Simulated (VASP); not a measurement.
Relaxed, unreconstructed slabs of PbTe (rock salt). Method: PBE GGA, VASP's PBE PAW potentials (set 64) (plane waves; VASP).

Slab and bulk use different k-meshes, so the surface energy is good to a few per cent at best.

Q: Order the faces (110) [8 atoms], (100) [12 atoms] by surface energy, lowest first.

A: (100) [12 atoms] (0.15 J/m²), (110) [8 atoms] (0.20 J/m²)

Runs of the series that failed, ran out of time, didn't relax or are held back are left out, and each face is given by its thickest slab.

The cell is a thin slab with vacuum, built from PbTe (rock salt).
